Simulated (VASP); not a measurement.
HfBrN, 12 atoms in the cell. The cell holds a slab with vacuum, 12 atoms: a = 4.160 Å, b = 3.601 Å, c = 29.954 Å, α = 90.00°, β = 90.00°, γ = 89.99°. The cell was built by a generator and needn't be a form met in nature.

| Item | Value |
| --- | --- |
| Program | VASP 6.6.1 |
| Task | single point |
| Functional | PBE |
| Potentials or basis | VASP PAW PBE potentials, release 64 (Br, N, Hf_pv) |
| Cutoff | 520 eV |
| k mesh | 4 × 4 × 1 |
| Occupations | fermi-dirac, width 0.1 eV |
| Spin | no spin polarisation |
| Dipole correction | no |
| Further INCAR settings | ALGO = Fast; EDIFF = 1e-07; NBANDS = 56 |

Potentials or basis: VASP PAW PBE potentials, release 64 (Br, N, Hf_pv).

Command:

```sh
$ cat potpaw_PBE.64/Br/POTCAR potpaw_PBE.64/N/POTCAR potpaw_PBE.64/Hf_pv/POTCAR > POTCAR
$ mpirun -np 1 vasp_std > vasp.out
```

Hardware: 1 thread of Intel(R) Xeon(R) 6975P-C (Granite Rapids), on a shared host.

Problem. Estimate the wall time of this run.

Solution. It took 5.3 min on 1 thread of Intel(R) Xeon(R) 6975P-C (Granite Rapids), with other jobs on the host, peak memory 0.58 GiB. Counts: scf iterations 30, k points 10.
